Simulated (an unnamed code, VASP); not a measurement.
# PbCl2 (1T-PbCl2 5 layers, AA) in two plane-wave programs

One calculation is typed for both programs; each brings its own data sets. How far apart do they land? Of the first pair: The structure shown is the start of the unnamed-code relaxation below; VASP solves that cell, so the two are compared at the walk's first step.

Program: the unnamed code. Level of theory: plane waves, with VASP 6.6.1 beside it; PBE with D3(BJ). Results are calculated unless marked as measured.

## Step 1: The starting structure

The cell holds 15 atoms: 10 Cl and 5 Pb. Cell: a = 3.375 Å, b = 3.375 Å, c = 84.772 Å, α = 90.0°, β = 90.0°, γ = 120.0°. Vacuum lies along c.

## Step 2: unnamed code: relaxation, PBE with D3(BJ)

The unnamed code runs on its default PAW (the set named soft_2) files.

The two programs are compared at the cell with which this relaxation starts, whose forces are those of its first step.

The input, input.yaml:

```yaml
crystal:
  lattice:
    - [3.374642, 0.0, 0.0]
    - [-1.687321, 2.9225257007, 0.0]
    - [0.0, 0.0, 84.771556442]
  atoms:
    - { symbol: Cl, position: [0.6666666667, 0.3333333333, 0.3415060572] }
    - { symbol: Pb, position: [0.0, 0.0, 0.3585772979] }
    - { symbol: Cl, position: [0.3333333333, 0.6666666667, 0.3756485386] }
    - { symbol: Cl, position: [0.6666666667, 0.3333333333, 0.4122174083] }
    - { symbol: Pb, position: [0.0, 0.0, 0.429288649] }
    - { symbol: Cl, position: [0.3333333333, 0.6666666667, 0.4463598896] }
    - { symbol: Cl, position: [0.6666666667, 0.3333333333, 0.4829287593] }
    - { symbol: Pb, position: [0.0, 0.0, 0.5] }
    - { symbol: Cl, position: [0.3333333333, 0.6666666667, 0.5170712407] }
    - { symbol: Cl, position: [0.6666666667, 0.3333333333, 0.5536401104] }
    - { symbol: Pb, position: [0.0, 0.0, 0.570711351] }
    - { symbol: Cl, position: [0.3333333333, 0.6666666667, 0.5877825917] }
    - { symbol: Cl, position: [0.6666666667, 0.3333333333, 0.6243514614] }
    - { symbol: Pb, position: [0.0, 0.0, 0.6414227021] }
    - { symbol: Cl, position: [0.3333333333, 0.6666666667, 0.6584939428] }
  periodic: [true, true, false]
kpoints:
  mp_grid: { grid: [12, 12, 1] }
hamiltonian:
  xc: pbe
  dispersion: d3bj
scf:
  occupations: { method: fermi_dirac, width: 0.05 }
  convergence: { dr2_threshold: 1.0e-09 }
relax:
  f_tol: 0.004
  max_steps: 90
  cell: {}
output:
  write_potential: true
  write_density: true
  volumetric_format: npy
```

On the command line:

```bash
dft run input.yaml --threads 4 --pin off --max-ram 8192MiB --backend cpu --events-out ev --progress --plain --runs-dir out
```

Numbers of over 12 decimals in the logs are rounded to 6 here.

The program printed:

```text
Warning: relax.cell: scf.convergence.dr2_threshold = 1e-9 eV is looser than the 1.10333734436e-10 eV advised for a relaxation that steers and ends on the stress (1e-10 eV for each atom of the cell: 15, times the square of relax.cell.stress_2d_tol = 0.05 N/m over 36.9 Å (the atoms' height at the walk's start and 5 Å past either face), 1.356e-2 GPa, over a crystal's default 0.05). What an SCF threshold leaves in a stress goes as its square root, and in the free energy as the threshold itself, and one threshold admits the most on a small cell: [figures from the program's tests cut] Set scf.convergence.dr2_threshold to 1.10333734436e-10 eV or tighter. [rest of the remark cut]
Engine: dft, aarch64-unknown-linux-gnu
Pseudopotentials: kind: paw
Pseudopotential: Cl, paw, valence charge 7, recommended cutoff 420 eV (normal), Cl.paw
Pseudopotential: Pb, paw, valence charge 14, recommended cutoff 420 eV (normal), Pb.paw
Functional definition: PBE
  parameter kappa = 0.804
  parameter beta = 0.066725
  exchange = pbe_x(kappa = kappa, mu = beta*pi^2/3)
  correlation = pbe_c(beta = beta)
Crystal: 15 atoms, lattice volume = 836.058 Å³
Basis set: ecut = 420 eV, 16447 PW (Γ), exchange–correlation on 48×48×1152 points (8 copies of the dense FFT grid, shifted against one another)
Bands: 85, of which v1, the nominal top of the filled ones, is band 70 counted from 1 (69 counted from 0)
Symmetry: 12 space group operations
Space group: P-3m1 (ITA 164), of the structure as read, at distance tolerance 9.4e-5 Å
k-points: 19 of 144
Non-local potential: Cl, projectors of the file, l = 0: 2, l = 1: 2, l = 2: 2
Non-local potential: Pb, projectors of the file, l = 0: 2, l = 1: 2, l = 2: 2, l = 3: 2
PAW form: soft (Blöchl's): semilocal exchange-correlation on the pseudo side does not see the compensation charge
PAW one-centre angular grid: Cl, 110 points (default); XC on 64 Gauss nodes
PAW one-centre angular grid: Pb, 590 points (default); XC on 64 Gauss nodes
Initial density: superposition of atomic densities (neutral atoms: chi_scale 0, normalization atom), corrected by the library's trained network
Initial wavefunctions: pseudopotential atomic-orbital guess
Functional: x = pbe(κ = 0.804, μ = 0.219515), c = pbe(β = 0.066725)
SCF iter   1: F=—  HF=-70320.024178 eV  |F-HF|=—  |Δ(HF+E_count)|=         —  Δρ=3.38e-3  dr2=1.46e-1  ethr=1.77e-3  ⟨swp⟩=21.0  Hψ=14777  notcnv=0  defer=18
preconditioner: auto → Resta (q_TF=auto, 2.026 Å⁻¹)  ε∞=1.9  [insulator: Δε(μ)=1.766 eV  Ē_g=15.692 eV  σ=0.050 eV  W_gap=1.00  n_scr=54 (ndim 8)  ℏωp=15.2 eV  f_vac=0.644  D(μ)=0.00/eV (n_scr^D=0)  ε∞_Penn≈1.9  vacuum switching on, ρ_ref=1.8e-2 e/Å³]
SCF iter   2: F=—  HF=-70319.981429 eV  |F-HF|=—  |Δ(HF+E_count)|=   4.27e-2  Δρ=2.22e-3  dr2=4.64e-2  ethr=1.05e-4  ⟨swp⟩=4.8  Hψ=4841  notcnv=0  defer=151
SCF iter   3: F=—  HF=-70319.986222 eV  |F-HF|=—  |Δ(HF+E_count)|=   4.79e-3  Δρ=1.35e-3  dr2=5.59e-2  ethr=3.32e-5  ⟨swp⟩=3.9  Hψ=3405  notcnv=0  defer=151
SCF iter   4: F=—  HF=-70319.981575 eV  |F-HF|=—  |Δ(HF+E_count)|=   4.65e-3  Δρ=5.80e-4  dr2=6.61e-3  ethr=3.32e-5  ⟨swp⟩=3.6  Hψ=3102  notcnv=0  defer=151
SCF iter   5: F=—  HF=-70319.981462 eV  |F-HF|=—  |Δ(HF+E_count)|=   1.13e-4  Δρ=1.54e-4  dr2=4.87e-4  ethr=4.72e-6  ⟨swp⟩=3.0  Hψ=2760  notcnv=0  defer=147
SCF iter   6: F=—  HF=-70319.981452 eV  |F-HF|=—  |Δ(HF+E_count)|=   1.01e-5  Δρ=5.06e-5  dr2=7.87e-5  ethr=3.48e-7  ⟨swp⟩=4.1  Hψ=3711  notcnv=0  defer=147
SCF iter   7: F=—  HF=-70319.981441 eV  |F-HF|=—  |Δ(HF+E_count)|=   1.07e-5  Δρ=2.86e-5  dr2=2.48e-5  ethr=5.62e-8  ⟨swp⟩=3.3  Hψ=3159  notcnv=0  defer=145
SCF iter   8: F=—  HF=-70319.981451 eV  |F-HF|=—  |Δ(HF+E_count)|=   9.57e-6  Δρ=1.33e-5  dr2=3.55e-6  ethr=1.77e-8  ⟨swp⟩=3.1  Hψ=2490  notcnv=0  defer=146
SCF iter   9: F=—  HF=-70319.981493 eV  |F-HF|=—  |Δ(HF+E_count)|=   4.22e-5  Δρ=3.50e-6  dr2=1.13e-7  ethr=2.53e-9  ⟨swp⟩=3.2  Hψ=3323  notcnv=0  defer=145
SCF iter  10: F=—  HF=-70319.981493 eV  |F-HF|=—  |Δ(HF+E_count)|=   7.72e-8  Δρ=8.42e-7  dr2=1.36e-8  ethr=8.08e-11  ⟨swp⟩=3.5  Hψ=4105  notcnv=0  defer=147
SCF iter  11: F=—  HF=-70319.981493 eV  |F-HF|=—  |Δ(HF+E_count)|=   5.88e-9  Δρ=2.60e-7  dr2=1.41e-9  ethr=9.73e-12  ⟨swp⟩=3.3  Hψ=3459  notcnv=0  defer=145
SCF iter  12: F=-70319.981493 eV  HF=-70319.981493 eV  |F-HF|=1.99e-9  |Δ(HF+E_count)|=  1.60e-10  Δρ=8.50e-8  dr2=1.03e-10  ethr=1.00e-12  ⟨swp⟩=12.6  Hψ=14394  notcnv=0
[...]
SCF converged after 6 iterations
Free energy (F): -70347.076362 eV
Harris-Foulkes:  -70347.076362 eV  (|F-HF|=1.18e-8)
Internal energy: -70347.076362 eV  (E = F + TS)
E sigma→0 (E₀):  -70347.076362 eV
Fermi energy:    -5.725178 eV
--- Per-component energies (eV) ---
  E_band       = -2216.636684
  E_kinetic    = 3036.734267
  E_local      = -1286406.363605  (includes V_loc(G=0)·N_el)
  E_nonlocal   = 2035.020160
  E_hartree    = 641304.544336
  E_xc         = -2177.022763
  E_vxc        = -1882.530882  (∫ρ·V_xc dr)
  E_paw        = -58601.035410  (= ΣΔE_a)
  E_vpaw       = -1608.588543  (= ΣTr[D̂ρ^β])
  E_aug_tail   = 0.001138  (compensation charges beyond the density's cutoff)
  E_ewald      = 630464.042198
  E_disp       = -2.996683  (pairwise vdW)
  E_smearing   = -0.000000  (= −TS)
  E_closure    = -0.000000  (closes the sum)
  Σ components = -70347.076362   (vs F -70347.076362, Δ=0.00e0)
--- Forces (eV/Å), atoms counted from 1 ---
  atom   1  Cl     0.00000000    -0.00000000     0.00032614
  atom   2  Pb     0.00000000    -0.00000000     0.00045539
  atom   3  Cl    -0.00000000     0.00000000    -0.00113128
  atom   4  Cl    -0.00000000    -0.00000000     0.00114236
  atom   5  Pb     0.00000000    -0.00000000     0.00004320
  atom   6  Cl    -0.00000000     0.00000000    -0.00083659
  atom   7  Cl    -0.00000000    -0.00000000     0.00081443
  atom   8  Pb     0.00000000     0.00000000     0.00000000
  atom   9  Cl    -0.00000000     0.00000000    -0.00081443
  atom  10  Cl    -0.00000000    -0.00000000     0.00083659
  atom  11  Pb     0.00000000     0.00000000    -0.00004320
  atom  12  Cl    -0.00000000     0.00000000    -0.00114236
  atom  13  Cl    -0.00000000    -0.00000000     0.00113128
  atom  14  Pb     0.00000000     0.00000000    -0.00045539
  atom  15  Cl    -0.00000000     0.00000000    -0.00032614
  max |Σ_I F_I| component: 1.39e-16 eV/Å
--- 2D stress c σ (N/m, compression-positive) ---
       -0.012734       0.000000       0.000000
        0.000000      -0.012734       0.000000
        0.000000       0.000000      -0.000000
  P = ½ c Tr σ = -0.0127 N/m
--- Band table (eV; the first three rows and the last of 19) ---
  k-point 0: bands = [... 66 lower, -7.8739, -7.7175, -7.5826, -7.4905, -4.3720, -4.3135, -4.2328, -4.1491, ... 11 higher]
  k-point 1: bands = [... 66 lower, -7.8245, -7.6923, -7.5904, -7.5249, -4.2152, -4.1610, -4.0861, -4.0069, ... 11 higher]
  k-point 2: bands = [... 66 lower, -7.6951, -7.6499, -7.5932, -7.5472, -3.8806, -3.8241, -3.7470, -3.6658, ... 11 higher]
  k-point 18: bands = [... 66 lower, -7.4495, -7.3349, -7.2302, -7.1567, -2.3651, -2.3651, -2.2954, -2.2954, ... 11 higher]
--- Relaxed structure (18 steps of the walk, 18 accepted, 2 SCFs on fresh bases) ---
  F+E_penalty+E_count = -70347.07636233 eV   max|allowed force component| = 1.142e-3 eV/Å   (the final SCF, on the basis selected at the relaxed cell)
  cell:  # Å, volume = 1389.4834 Å³
    - [4.350471, 0, 0]
    - [-2.175236, 3.767618, 0]
    - [0, 0, 84.771556442]
  atoms:
    - { symbol: Cl, position: [0.666667, 0.333333, 0.347917] }
    - { symbol: Pb, position: [1.3151123773111299e-17, 0, 0.365651] }
    - { symbol: Cl, position: [0.333333, 0.666667, 0.383256] }
    - { symbol: Cl, position: [0.666667, 0.333333, 0.415318] }
    - { symbol: Pb, position: [6.7150023090152314e-18, 0, 0.432900] }
    - { symbol: Cl, position: [0.333333, 0.666667, 0.450477] }
    - { symbol: Cl, position: [0.666667, 0.333333, 0.482424] }
    - { symbol: Pb, position: [0, 0, 0.500000] }
    - { symbol: Cl, position: [0.333333, 0.666667, 0.517576] }
    - { symbol: Cl, position: [0.666667, 0.333333, 0.549523] }
    - { symbol: Pb, position: [-6.71500230901529e-18, 0, 0.567100] }
    - { symbol: Cl, position: [0.333333, 0.666667, 0.584682] }
    - { symbol: Cl, position: [0.666667, 0.333333, 0.616744] }
    - { symbol: Pb, position: [-1.3151123773111319e-17, 0, 0.634349] }
    - { symbol: Cl, position: [0.333333, 0.666667, 0.652083] }
```

Run time: 12 min. Hardware: 4 threads of Arm Neoverse V1, shared host; peak memory 3.8 GiB.

(Part 1 of 2 ends here.)

[Lines on the potential files, build, host, timing and source positions are cut from VASP's logs without a mark.]

[Logs are printed without paths, hosts, clocks, repeated set-up lines and the standing remarks that a program may print on its own settings, such as how far it seeks lower states.]

[Hosts, paths, dates, database ids (printed as entryN), source tags and the programs' standing remarks are cut or masked in the printed files.]

[VASP runs that did not converge can be left out without a line of their own.]
